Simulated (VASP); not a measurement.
# CsNi: a set of VASP runs

Several runs on CsNi, each with its own level, job or cell. The steps: rough relaxation of the start cell, reference run, total energy, forces and stress (PW91 + D4, through ASE), changed input, a single point (r2SCAN + D3(BJ) + SOC), total energy, forces and stress (PBEsol + D3 + SOC, through ASE) and relaxing cell and atoms (revTPSS + D4 + SOC, through ASE), changed input. The cell is generated by rule, not measured, and may not be a known phase. Left out of this account: 1 further run (self-consistent run: it ended without a result to show).

Program: VASP 6.6.1. Level of theory: PBE, spin-polarised from a ferromagnetic start (one magnetic atom a cell); plane waves and PAW (Cs_sv, Ni), in the first sound run; inputs show where later runs differ. Results are calculated unless marked as measured.

**1. Set-up**

Before any relaxation, the start is as follows. The structure is hexagonal, space group P6/mmm (No. 191). Conventional cell: a = 3.565 Å, b = 3.565 Å, c = 5.526 Å, α = 90.00°, β = 90.00°, γ = 120.00°. Cs has 2 Ni at 2.76 Å nearest. Ni has 2 Cs at 2.76 Å nearest. Farther neighbours are not listed.

**2. Rough relaxation of the start cell**

The start is only an estimate, so a cheap relaxation brings it near a minimum before any careful run. PBE, the usual starting point, adds the gradient of the density.

Input file INCAR:

```
SYSTEM = CsNi
PREC = Normal
ENCUT = 400
EDIFF = 1E-05
NELM = 60
ISMEAR = -1
SIGMA = 0.05
LREAL = .FALSE.
ALGO = Fast
GGA = PE
NBANDS = 16
ISPIN = 2
MAGMOM = 0 1
LMAXMIX = 4
LORBIT = 11
LWAVE = .FALSE.
LCHARG = .FALSE.
IBRION = 2
NSW = 40
ISIF = 3
EDIFFG = -0.04
```

Input file POSCAR:

```
CsNi
1.0
    3.5649299600      0.0000000000      0.0000000000
   -1.7824649800      3.0873199100      0.0000000000
    0.0000000000      0.0000000000      5.5263101600
Cs Ni
1 1
Direct
    0.0000000000      0.0000000000      0.5000000000
    0.0000000000      0.0000000000      0.0000000000
```

Input file KPOINTS:

```
Automatic mesh
0
Gamma
5 5 3
0 0 0
```

PAW data sets: Cs_sv and Ni (PBE family, release 64).

Run with:

```bash
$ mpirun -np 1 vasp_std
```

The program printed:

```text
[banner, memory and clock lines left out]
running    1 mpi-ranks, on    1 nodes
 distrk:  each k-point on    1 cores,    1 groups
 distr:  one band on    1 cores,    1 groups

 POSCAR found type information on POSCAR CsNi
 POSCAR found :  2 types and       2 ions
 LDA part: xc-table for (Slater+PW92), standard interpolation
 POSCAR, INCAR and KPOINTS ok, starting setup
 FFT: planning ... GRIDC
 FFT: planning ... GRID_SOFT
 FFT: planning ... GRID
 WAVECAR not read
 entering main loop
       N       E                     dE             d eps       ncg     rms          rms(c)
DAV:   1     0.101400517546E+03    0.10140E+03   -0.69231E+03   648   0.910E+02
DAV:   2     0.366105321830E+01   -0.97739E+02   -0.91943E+02   744   0.205E+02
DAV:   3    -0.360775026973E+01   -0.72688E+01   -0.71710E+01   824   0.612E+01
DAV:   4    -0.373264003978E+01   -0.12489E+00   -0.12484E+00   744   0.837E+00
DAV:   5    -0.373538736158E+01   -0.27473E-02   -0.27472E-02   848   0.130E+00    0.434E+00
RMM:   6    -0.404861378852E+01   -0.31323E+00   -0.22283E+00   640   0.150E+01    0.831E+00
RMM:   7    -0.350202697260E+01    0.54659E+00   -0.96400E-01   641   0.107E+01    0.156E+00
RMM:   8    -0.346304169852E+01    0.38985E-01   -0.81699E-02   662   0.212E+00    0.678E-01
RMM:   9    -0.345167272009E+01    0.11369E-01   -0.43847E-02   665   0.143E+00    0.456E-01
RMM:  10    -0.345322504068E+01   -0.15523E-02   -0.89610E-03   685   0.594E-01    0.350E-01
RMM:  11    -0.345376925057E+01   -0.54421E-03   -0.15404E-03   669   0.294E-01    0.267E-01
RMM:  12    -0.345335302075E+01    0.41623E-03   -0.80790E-04   645   0.258E-01    0.145E-01
RMM:  13    -0.345337259696E+01   -0.19576E-04   -0.48028E-04   641   0.200E-01    0.544E-02
RMM:  14    -0.345340096339E+01   -0.28366E-04   -0.77133E-05   626   0.654E-02    0.244E-02
RMM:  15    -0.345340639059E+01   -0.54272E-05   -0.18796E-05   474   0.334E-02
   1 F= -.34534064E+01 E0= -.34402579E+01  d E =-.345341E+01  mag=     0.5109
 curvature:   0.00 expect dE= 0.000E+00 dE for cont linesearch  0.000E+00
 trial: gam= 0.00000 g(F)=  0.330E-64 g(S)=  0.544E-01 ort = 0.000E+00 (trialstep = 0.100E+01)
 search vector abs. value=  0.544E-01
 bond charge predicted
       N       E                     dE             d eps       ncg     rms          rms(c)
DAV:   1    -0.372811421508E+01   -0.27471E+00   -0.67147E+00   680   0.182E+01    0.422E+00
RMM:   2    -0.347615121887E+01    0.25196E+00   -0.25370E-01   651   0.384E+00    0.256E+00
RMM:   3    -0.361309845350E+01   -0.13695E+00   -0.32252E-01   654   0.569E+00    0.462E+00
RMM:   4    -0.353528424625E+01    0.77814E-01   -0.22781E-01   649   0.509E+00    0.155E+00
RMM:   5    -0.350128878216E+01    0.33995E-01   -0.23702E-02   655   0.157E+00    0.695E-01
RMM:   6    -0.349022159138E+01    0.11067E-01   -0.90366E-03   652   0.760E-01    0.274E-01
RMM:   7    -0.348999724299E+01    0.22435E-03   -0.29528E-03   654   0.348E-01    0.180E-01
RMM:   8    -0.348998946066E+01    0.77823E-05   -0.91306E-04   656   0.215E-01    0.973E-02
RMM:   9    -0.348996826729E+01    0.21193E-04   -0.15207E-04   637   0.114E-01    0.266E-02
RMM:  10    -0.348997340341E+01   -0.51361E-05   -0.48031E-05   553   0.591E-02
   2 F= -.34899734E+01 E0= -.34785991E+01  d E =-.365670E-01  mag=     0.5159
[...]
3 F= -.34945711E+01 E0= -.34841226E+01  d E =-.411647E-01  mag=     0.5170
[...]
4 F= -.34945857E+01 E0= -.34840743E+01  d E =-.411793E-01  mag=     0.5170
 curvature:  -0.70 expect dE=-0.124E-02 dE for cont linesearch -0.312E-07
 trial: gam= 0.03150 g(F)=  0.147E-64 g(S)=  0.176E-02 ort = 0.491E-04 (trialstep = 0.110E+01)
 search vector abs. value=  0.182E-02
 bond charge predicted
       N       E                     dE             d eps       ncg     rms          rms(c)
DAV:   1    -0.356563381343E+01   -0.71050E-01   -0.58370E-01   640   0.869E+00    0.271E+00
RMM:   2    -0.397663959245E+01   -0.41101E+00   -0.15648E+00   641   0.118E+01    0.865E+00
RMM:   3    -0.349404785363E+01    0.48259E+00   -0.72404E-01   642   0.901E+00    0.615E-01
RMM:   4    -0.349695171402E+01   -0.29039E-02   -0.15474E-02   647   0.658E-01    0.441E-01
RMM:   5    -0.349620285531E+01    0.74886E-03   -0.34370E-03   669   0.482E-01    0.233E-01
RMM:   6    -0.349599256798E+01    0.21029E-03   -0.60607E-04   706   0.158E-01    0.114E-01
RMM:   7    -0.349595113549E+01    0.41432E-04   -0.11184E-04   624   0.847E-02    0.498E-02
RMM:   8    -0.349593432763E+01    0.16808E-04   -0.30687E-05   525   0.384E-02    0.302E-02
RMM:   9    -0.349593032823E+01    0.39994E-05   -0.93536E-06   421   0.233E-02
   5 F= -.34959303E+01 E0= -.34856539E+01  d E =-.134467E-02  mag=     0.5165
 trial-energy change:   -0.001345  1 .order   -0.001432   -0.001935   -0.000929
 step:   2.1111(harm=  2.1111)  dis= 0.00000  next Energy=    -3.496447 (dE=-0.186E-02)
 reached required accuracy - stopping structural energy minimisation
```

It took 16 s on 1 MPI rank of Intel Xeon Platinum 8488C (Sapphire Rapids), shared host; peak memory 0.13 GiB.

Lines that name or quote the potential files are left out of all logs, and their timing lines are given in words.

Parts of OUTCAR (step 2):

```text
ion  position               nearest neighbor table
   1  0.000  0.000  0.500-   2 2.76   2 2.76
   2  0.000  0.000  0.000-   1 2.76   1 2.76

  LATTYP: Found a hexagonal cell.
 ALAT       =     3.5649299600
 C/A-ratio  =     1.5501875835

 Subroutine GETGRP returns: Found 24 space group operations
 (whereof 24 operations were pure point group operations)

The static configuration has the point symmetry D_6h.

 Found     10 irreducible k-points:

   k-points           NKPTS =     10   k-points in BZ     NKDIM =     10   number of bands    NBANDS=     16

   dimension x,y,z NGX =    18 NGY =   18 NGZ =   28
   dimension x,y,z NGXF=    36 NGYF=   36 NGZF=   56

   ENCUT  =  400.0 eV  29.40 Ry    5.42 a.u.   5.81  5.81  9.01*2*pi/ulx,y,z

   NELECT =      19.0000    total number of electrons

 k-points in reciprocal lattice and weights: Automatic mesh
   0.00000000  0.00000000  0.00000000       0.013
   0.20000000 -0.00000000  0.00000000       0.080
   0.40000000 -0.00000000  0.00000000       0.080
   0.20000000  0.20000000  0.00000000       0.080
   0.40000000  0.20000000  0.00000000       0.080
   0.00000000  0.00000000  0.33333333       0.027
   0.20000000 -0.00000000  0.33333333       0.160
   0.40000000 -0.00000000  0.33333333       0.160
   0.20000000  0.20000000  0.33333333       0.160
   0.40000000  0.20000000  0.33333333       0.160

 average (electrostatic) potential at core
       1 -49.5361       2 -86.7656

 E-fermi :   3.5397

 spin component 1
 k-point     1 :       0.0000    0.0000    0.0000
  band No.  band energies     occupation
    ...
      6       2.3514      1.00000
      7       2.4880      1.00000
      8       2.4880      1.00000
      9       2.8830      1.00000
     10       2.8830      1.00000
     11       4.8393      0.00000
     12       7.6644      0.00000
     13       7.7314      0.00000
     14       7.7314      0.00000
     15      11.9485      0.00000
    ...

 k-point     2 :       0.2000   -0.0000    0.0000
  band No.  band energies     occupation
    ...
      6       2.3860      1.00000
      7       2.4904      1.00000
      8       2.6057      1.00000
      9       2.6509      1.00000
     10       2.8496      1.00000
     11       5.5010      0.00000
     12       7.0608      0.00000
     13       7.5379      0.00000
     14       9.2483      0.00000
     15      10.6868      0.00000
    ...

 k-point     3 :       0.4000   -0.0000    0.0000
  band No.  band energies     occupation
    ...
      6       2.1763      1.00000
      7       2.3977      1.00000
      8       2.7951      1.00000
      9       2.8066      1.00000
     10       3.3375      0.98278
     11       4.3102      0.00000
     12       5.7819      0.00000
     13       6.5639      0.00000
     14      10.3505      0.00000
     15      10.6114      0.00000
    ...

 k-point     4 :       0.2000    0.2000    0.0000
  band No.  band energies     occupation
    ...
      6       2.3501      1.00000
      7       2.3723      1.00000
      8       2.5165      1.00000
      9       2.7383      1.00000
     10       3.0461      0.99995
     11       6.1564      0.00000
     12       6.2619      0.00000
     13       7.5600      0.00000
     14       8.8644      0.00000
     15       8.9262      0.00000
    ...

 k-point     5 :       0.4000    0.2000    0.0000
  band No.  band energies     occupation
    ...
      5       2.2159      1.00000
      6       2.2254      1.00000
      7       2.4492      1.00000
      8       2.6228      1.00000
      9       2.6374      1.00000
     10       4.7137      0.00000
     11       5.6819      0.00000
     12       5.9071      0.00000
     13       6.0615      0.00000
     14       7.6943      0.00000
    ...

 k-point     6 :       0.0000    0.0000    0.3333
  band No.  band energies     occupation
    ...
      6       2.4914      1.00000
      7       2.4914      1.00000
      8       2.7829      1.00000
      9       2.9346      0.99999
     10       2.9346      0.99999
     11       4.5129      0.00000
     12       5.7158      0.00000
     13       7.7238      0.00000
     14       7.7238      0.00000
     15      11.2675      0.00000
    ...

  Total       -0.0784741     -0.0784741     -0.0693464     -0.0000000     -0.0000000      0.0000000
  in kB       -2.0767047     -2.0767047     -1.8351535     -0.0000000     -0.0000000      0.0000000
  external PRESSURE =      -1.9961876 kB  Pullay stress =       0.0000000 kB

  energy-cutoff  :      400.00
  volume of cell :       60.54
      direct lattice vectors                 reciprocal lattice vectors
     3.480561853  0.000000000  0.000000000     0.287309935  0.165878468  0.000000000
    -1.740280926  3.014254986  0.000000000     0.000000000  0.331756937  0.000000000
    -0.000000000 -0.000000000  5.770756520     0.000000000 -0.000000000  0.173287505

 POSITION                                       TOTAL-FORCE (eV/Angst)
 -----------------------------------------------------------------------------------
     -1.74028      3.01425      2.88538        -0.000000      0.000000      0.000000
     -0.00000     -0.00000      5.77076         0.000000     -0.000000      0.000000
 -----------------------------------------------------------------------------------
    total drift:                               -0.000000      0.000000      0.000000

  FREE ENERGIE OF THE ION-ELECTRON SYSTEM (eV)
  ---------------------------------------------------
  free  energy   TOTEN  =        -3.4959303282 eV

  energy  without entropy=       -3.4753775659  energy(sigma->0) =       -3.48565395

 reached required accuracy - stopping structural energy minimisation

 total charge
# of ion       s       p       d       tot
------------------------------------------
    1        1.845   4.635   0.168   6.647
    2        0.375   0.115   8.393   8.883
--------------------------------------------------
tot          2.220   4.750   8.561  15.530

 magnetization (x)
# of ion       s       p       d       tot
------------------------------------------
    1        0.000   0.002  -0.016  -0.013
    2        0.011  -0.001   0.571   0.581
--------------------------------------------------
tot          0.012   0.001   0.555   0.568

[... 6 further parts left out ...]
```

The cell holds one magnetic atom, so no antiferromagnetic order fits into it. The k-mesh is coarse for a metal. LASPH is off, so gradient terms of the non-spherical density inside the spheres are left out; for open d or f shells this can shift gaps and moments. This relaxation is a rough one on cheap settings, only to bring the start near its minimum. The run keeps the 24 symmetry operations of its start, so it cannot find a distortion of lower symmetry.

Step by step:

| step | energy less that of the first step (eV) | largest force (eV/Å) | pressure (GPa) | volume (Å³) |
| --- | --- | --- | --- | --- |
| 1 | 0.0000 | 0.0000 | 0.22 | 60.82 |
| 2 | -0.0366 | 0.0000 | -0.30 | 61.15 |
| 3 | -0.0412 | 0.0000 | -0.52 | 61.29 |
| 4 | -0.0412 | 0.0000 | -0.41 | 61.28 |
| 5 | -0.0425 | 0.0000 | -0.20 | 60.54 |

| conventional cell, symmetrised | before | after | change |
| --- | --- | --- | --- |
| a (Å) | 3.565 | 3.481 | -2.4 % |
| b (Å) | 3.565 | 3.481 | -2.4 % |
| c (Å) | 5.526 | 5.771 | +4.4 % |
| volume (Å³/atom) | 30.41 | 30.27 | -0.5 % |

Final coordinates:

```
Cs Ni
1.0
     3.48056    0.00000    0.00000
    -1.74028    3.01425    0.00000
     0.00000    0.00000    5.77076
Cs Ni
1 1
Direct
  0.00000 0.00000 0.50000
  0.00000 0.00000 0.00000
```

Numbers from this step:

```yaml
electrons: 19
bands: 16
irreducible_k_points: 10
symmetry_operations: 24
free_energy_toten: -3.496 eV
energy_at_zero_smearing: -3.486 eV
fermi_energy: 3.540 eV
pressure: -0.1996 GPa
moment_of_the_cell_from_the_last_line_of_the_log: 0.5165 μB
metallic: yes
scf_cycles_over_all_ionic_steps: 49
```

Spin moment in the PAW sphere by atom:

| atom | spin moment in the PAW sphere (μB) |
| --- | --- |
| Cs1 | -0.013 |
| Ni2 | 0.581 |

It ends with forces that vanish by symmetry and a pressure of -0.20 GPa.

(Continued in part 2 of 4.)

[Lines on the potential files, build, host, timing and source positions are cut from VASP's logs without a mark.]

[Logs are printed without paths, hosts, clocks, repeated set-up lines and the standing remarks that a program may print on its own settings, such as how far it seeks lower states.]

[Hosts, paths, dates, database ids (printed as entryN), source tags and the programs' standing remarks are cut or masked in the printed files.]

[A measured line is paired with the nearest computed mode of its activity, which favours agreement.]

[In band tables of VASP the shares of atoms and orbitals are scaled to a sum of 1 inside the atoms' spheres.]
